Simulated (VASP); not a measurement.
# TiCl2 (Fm-3m) in VASP: further runs, part 2 of 3

VASP 6.6.1. Earlier steps stand in the parts before.

### Step 3. Single point, r2SCAN+U, collinear spin

POSCAR reads:

```
TiCl2
1.0
    0.0000000000      3.1345682126      3.1345682126
    3.1345682126      0.0000000000      3.1345682126
    3.1345682126      3.1345682126      0.0000000000
Ti Cl
1 2
Direct
    0.0000000000      0.0000000000      0.0000000000
    0.2500000000      0.2500000000      0.2500000000
    0.7500000000      0.7500000000      0.7500000000
```

INCAR.step1 reads:

```
  ALGO = Normal
  EDIFF = 1E-4
  ENCUT = 520
  GGA = PE
  ISMEAR = 0
  ISPIN = 2
  LASPH = True
  LCHARG = False
  LDAU = True
  LDAUJ = 0 0
  LDAUL = 2 -1
  LDAUTYPE = 2
  LDAUU = 4 0
  LMAXMIX = 4
  LREAL = False
  LWAVE = True
  MAGMOM = 1 0 0
  NBANDS = 24
  NELM = 150
  PREC = Accurate
  SIGMA = 0.05
```

INCAR.step2 reads:

```
  ALGO = Normal
  EDIFF = 1E-7
  ENCUT = 520
  ISIF = 2
  ISMEAR = 0
  ISPIN = 2
  ISTART = 1
  LASPH = True
  LCHARG = True
  LDAU = True
  LDAUJ = 0 0
  LDAUL = 2 -1
  LDAUPRINT = 1
  LDAUTYPE = 2
  LDAUU = 4 0
  LELF = True
  LMAXMIX = 4
  LMIXTAU = True
  LORBIT = 11
  LREAL = False
  LVHAR = True
  LWAVE = False
  MAGMOM = 1 0 0
  METAGGA = R2SCAN
  NBANDS = 24
  NELM = 150
  PREC = Accurate
  SIGMA = 0.05
```

KPOINTS reads:

```
k-points
0
Gamma
  8 8 8
```

Potentials or basis: VASP PAW PBE potentials, release 64 (Ti_sv, Cl).

Command:

```
$ cat potpaw_PBE.64/Ti_sv/POTCAR potpaw_PBE.64/Cl/POTCAR > POTCAR
$ cp INCAR.step1 INCAR
$ mpirun -np 1 vasp_std > vasp.out
$ cp INCAR.step2 INCAR
$ mpirun -np 1 vasp_std > vasp.out
```

OUTCAR:

```text
EDIFF = 1E-7
   ENCUT = 520
   ISIF = 2
   ISMEAR = 0
   ISPIN = 2
   ISTART = 1
   LASPH = True
   LORBIT = 11
   LREAL = False
   METAGGA = R2SCAN
   NELM = 150
   PREC = Accurate

 ion  position               nearest neighbor table
   1  0.000  0.000  0.000-   2 2.71   3 2.71   3 2.71   3 2.71   3 2.71   2 2.71   2 2.71   2 2.71

   2  0.250  0.250  0.250-   1 2.71   1 2.71   1 2.71   1 2.71
   3  0.750  0.750  0.750-   1 2.71   1 2.71   1 2.71   1 2.71

  LATTYP: Found a face centered cubic cell.
 ALAT       =     6.2691364252

  Lattice vectors:

 A1 = (   0.0000000000,   3.1345682126,   3.1345682126)
 A2 = (   3.1345682126,   0.0000000000,   3.1345682126)
 A3 = (   3.1345682126,   3.1345682126,   0.0000000000)

Analysis of symmetry for initial positions (statically):
=====================================================================
 Subroutine PRICEL returns:
 Original cell was already a primitive cell.

 Routine SETGRP: Setting up the symmetry group for a
 face centered cubic supercell.

 Subroutine GETGRP returns: Found 48 space group operations
 (whereof 48 operations were pure point group operations)
 out of a pool of 48 trial point group operations.

The static configuration has the point symmetry O_h .

Analysis of symmetry for dynamics (positions and initial velocities):
=====================================================================
 Subroutine PRICEL returns:
 Original cell was already a primitive cell.

 Routine SETGRP: Setting up the symmetry group for a
 face centered cubic supercell.

 Subroutine GETGRP returns: Found 48 space group operations
 (whereof 48 operations were pure point group operations)
 out of a pool of 48 trial point group operations.

The dynamic configuration has the point symmetry O_h .

Analysis of structural, dynamic, and magnetic symmetry:
=====================================================================
 Subroutine PRICEL returns:
 Original cell was already a primitive cell.

 Routine SETGRP: Setting up the symmetry group for a
 face centered cubic supercell.

 Subroutine GETGRP returns: Found 48 space group operations
 (whereof 48 operations were pure point group operations)
 out of a pool of 48 trial point group operations.

The overall configuration has the point symmetry O_h .

 Subroutine INISYM returns: Found 48 space group operations
 (whereof 48 operations are pure point group operations),
 and found     1 'primitive' translations

----------------------------------------------------------------------------------------

                                     Primitive cell

  volume of cell :      61.5975

  direct lattice vectors                    reciprocal lattice vectors
[... 119 lines left out ...]
   LHFCALC =     F    Hartree Fock is set to
   AEXX    =    0.0000 exact exchange contribution
   IVDW    =     0    specifies the selected vdW correction
   LEPSILON=     F    determine dielectric tensor
   LRPA    =     F    only Hartree local field effects (RPA)
 spin polarized calculation
 Gauss-broadening in eV      SIGMA  =   0.05
  energy-cutoff  :      520.00
  volume of cell :       61.60
 maximum number of plane-waves:      1678
 NGX is ok and might be reduce to    36
   NGX = 17   NGY = 17   NGZ = 17

atom =   1  type =  1  l = 2

 onsite density matrix

spin component  1

  0.0443  0.0000  0.0000  0.0000 -0.0000
  0.0000  0.0443  0.0000  0.0000 -0.0000
  0.0000  0.0000  0.8511  0.0000 -0.0000
  0.0000  0.0000  0.0000  0.0443 -0.0000
 -0.0000 -0.0000 -0.0000 -0.0000  0.8511

spin component  2

  0.0345  0.0000  0.0000  0.0000  0.0000
  0.0000  0.0345 -0.0000  0.0000  0.0000
  0.0000 -0.0000  0.0049  0.0000 -0.0000
  0.0000  0.0000  0.0000  0.0345 -0.0000
  0.0000  0.0000 -0.0000 -0.0000  0.0049

 occupancies and eigenvectors

  o =  0.0049  v =  0.0000  0.0000  0.0000  0.0000  0.0000  0.0000 -0.0000  0.1704  0.0000  0.9854      0.0000  0.0000  0.0000  0.0000  0.0000  0.0000  0.0000  0.0000  0.0000  0.0000
  o =  0.0049  v =  0.0000  0.0000  0.0000  0.0000  0.0000  0.0000  0.0000 -0.9854  0.0000  0.1704      0.0000  0.0000  0.0000  0.0000  0.0000  0.0000  0.0000  0.0000  0.0000  0.0000
  o =  0.0345  v =  0.0000  0.0000  0.0000  0.0000  0.0000  0.0000  0.0053 -0.0000 -1.0000  0.0000      0.0000  0.0000  0.0000  0.0000  0.0000  0.0000  0.0000  0.0000  0.0000  0.0000
  o =  0.0345  v =  0.0000  0.0000  0.0000  0.0000  0.0000  1.0000  0.0000  0.0000  0.0000  0.0000      0.0000  0.0000  0.0000  0.0000  0.0000  0.0000  0.0000  0.0000  0.0000  0.0000
  o =  0.0345  v =  0.0000  0.0000  0.0000  0.0000  0.0000  0.0000  1.0000  0.0000  0.0053  0.0000      0.0000  0.0000  0.0000  0.0000  0.0000  0.0000  0.0000  0.0000  0.0000  0.0000
  o =  0.0443  v =  1.0000  0.0000  0.0000  0.0000  0.0000  0.0000  0.0000  0.0000  0.0000  0.0000      0.0000  0.0000  0.0000  0.0000  0.0000  0.0000  0.0000  0.0000  0.0000  0.0000
  o =  0.0443  v =  0.0000 -0.4133 -0.0000 -0.9106  0.0000  0.0000  0.0000  0.0000  0.0000  0.0000      0.0000  0.0000  0.0000  0.0000  0.0000  0.0000  0.0000  0.0000  0.0000  0.0000
  o =  0.0443  v =  0.0000  0.9106  0.0000 -0.4133  0.0000  0.0000  0.0000  0.0000  0.0000  0.0000      0.0000  0.0000  0.0000  0.0000  0.0000  0.0000  0.0000  0.0000  0.0000  0.0000
  o =  0.8511  v =  0.0000 -0.0000 -0.9987 -0.0000  0.0500  0.0000  0.0000  0.0000  0.0000  0.0000      0.0000  0.0000  0.0000  0.0000  0.0000  0.0000  0.0000  0.0000  0.0000  0.0000
  o =  0.8511  v =  0.0000 -0.0000  0.0500  0.0000  0.9987  0.0000  0.0000  0.0000  0.0000  0.0000      0.0000  0.0000  0.0000  0.0000  0.0000  0.0000  0.0000  0.0000  0.0000  0.0000

 number of electron      26.0000000 magnetization       2.0000000

 Free energy of the ion-electron system (eV)
  ---------------------------------------------------
  ext. energy  EPLUGINS =         0.00000000
  ---------------------------------------------------
  free energy    TOTEN  =       -28.74668831 eV

  energy without entropy =      -28.74668831  energy(sigma->0) =      -28.74668831

 E-fermi :   4.4873     XC(G=0): -10.1588

 val. band max:        4.1184673854   @ k =  -0.2500   0.5000   0.2500
 cond. band min:       8.0950292677   @ k =   0.5000   0.5000   0.0000
 fundamental gap:      3.9765618823
 Fermi energy:         4.4872742010

 spin component 1

 k-point     1 :       0.0000    0.0000    0.0000
  band No.  band energies     occupation
      1     -54.2391      1.00000
      2     -29.5765      1.00000
      3     -29.5764      1.00000
      4     -29.5762      1.00000
      5     -12.4817      1.00000
      6     -10.4539      1.00000
[... 1289 lines left out ...]
     23      16.7275      0.00000
     24      16.8890      0.00000

 [... further k-points ...]

------------------------ aborting loop because EDIFF is reached ----------------------------------------

  FORCE on cell =-STRESS in cart. coord.  units (eV):
  Direction    XX          YY          ZZ          XY          YZ          ZX
  --------------------------------------------------------------------------------------
  -------------------------------------------------------------------------------------
  Total        1.4910340      1.4910340      1.4910340      0.0000000      0.0000000      0.0000000
  in kB       38.7824248     38.7824248     38.7824248      0.0000000      0.0000000      0.0000000
  external PRESSURE =      38.7824248 kB  Pullay stress =       0.0000000 kB

 VOLUME and BASIS-vectors are now :
 -----------------------------------------------------------------------------
  energy-cutoff  :      520.00
  volume of cell :       61.60
      direct lattice vectors                 reciprocal lattice vectors
     0.000000000  3.134568213  3.134568213    -0.159511603  0.159511603  0.159511603
     3.134568213  0.000000000  3.134568213     0.159511603 -0.159511603  0.159511603
     3.134568213  3.134568213  0.000000000     0.159511603  0.159511603 -0.159511603

 POSITION                                       TOTAL-FORCE (eV/Angst)
 -----------------------------------------------------------------------------------
      0.00000      0.00000      0.00000         0.000000      0.000000      0.000000
      1.56728      1.56728      1.56728        -0.000000     -0.000000     -0.000000
      4.70185      4.70185      4.70185         0.000000      0.000000      0.000000
 -----------------------------------------------------------------------------------
    total drift:                               -0.000000      0.000000      0.000000

  FREE ENERGIE OF THE ION-ELECTRON SYSTEM (eV)
  ---------------------------------------------------
  free  energy   TOTEN  =       -28.7466883067 eV

  energy  without entropy=      -28.7466883067  energy(sigma->0) =      -28.74668831

 total charge

# of ion       s       p       d       tot
------------------------------------------
    1        2.080   6.022   1.934  10.036
    2        1.606   3.630   0.000   5.236
    3        1.606   3.630   0.000   5.236
--------------------------------------------------
tot          5.292  13.282   1.934  20.508

 magnetization (x)

# of ion       s       p       d       tot
------------------------------------------
    1        0.017   0.011   1.712   1.740
    2       -0.000  -0.017   0.000  -0.017
    3       -0.000  -0.017   0.000  -0.017
--------------------------------------------------
tot          0.017  -0.023   1.712   1.706
```

Run time: 6 min. Hardware: 1 thread of Intel Xeon Platinum 8259CL at 2.50GHz (Skylake/Cascade Lake), shared host; peak memory 0.29 GiB.

Results:

* Free energy: -28.7467 eV
* Pressure: 3.9 GPa
* Band gap on the k mesh: 3.98 eV (least direct gap 4.11 eV)
* Net moment: 2.00 μB per cell
* Site moments: Ti +1.74; Cl -0.02 μB
* Valence electrons inside the program's atomic spheres: Ti 10.04; Cl 5.24

Levels at points of the mesh, in eV from the valence-band top:
Spin up:
| k point | band 10 | band 11 | band 12 | band 13 | band 14 | band 15 | band 16 | band 17 | band 18 | band 19 |
| --- | --- | --- | --- | --- | --- | --- | --- | --- | --- | --- |
| (0.00, 0.00, 0.00) | -1.92 | -1.92 | -1.92 | -0.44 | -0.44 | 4.44 | 5.79 | 5.79 | 5.79 | 6.48 |
| (0.50, 0.00, 0.00) | -3.59 | -3.34 | -3.34 | -0.02 | -0.02 | 4.59 | 5.21 | 5.21 | 7.44 | 7.45 |
| (0.50, 0.50, 0.00) | -1.81 | -1.81 | -1.08 | -0.24 | -0.13 | 4.56 | 4.92 | 4.92 | 5.48 | 7.87 |
Spin down:
| k point | band 9 | band 10 | band 11 | band 12 | band 13 | band 14 | band 15 | band 16 |
| --- | --- | --- | --- | --- | --- | --- | --- | --- |
| (0.00, 0.00, 0.00) | -4.47 | -1.91 | -1.91 | -1.91 | 5.03 | 5.03 | 5.20 | 6.75 |
| (0.50, 0.00, 0.00) | -3.65 | -3.55 | -3.31 | -3.31 | 5.35 | 5.35 | 5.55 | 6.80 |
| (0.50, 0.50, 0.00) | -4.76 | -1.76 | -1.76 | -1.09 | 3.98 | 5.48 | 5.81 | 5.81 |

Eigenvalues of the final occupation matrices:
| site | spin | trace | eigenvalues |
| --- | --- | --- | --- |
| site 1 d | 1 | 1.84 | 0.04 0.04 0.04 0.85 0.85 |
| site 1 d | 2 | 0.11 | 0.00 0.00 0.03 0.03 0.03 |

Caveat: the cell stands under pressure; the PAW data sets were made with another functional, which shifts forces and pressure a little. A k mesh can miss the band edges.

[end of part 2 of 3]
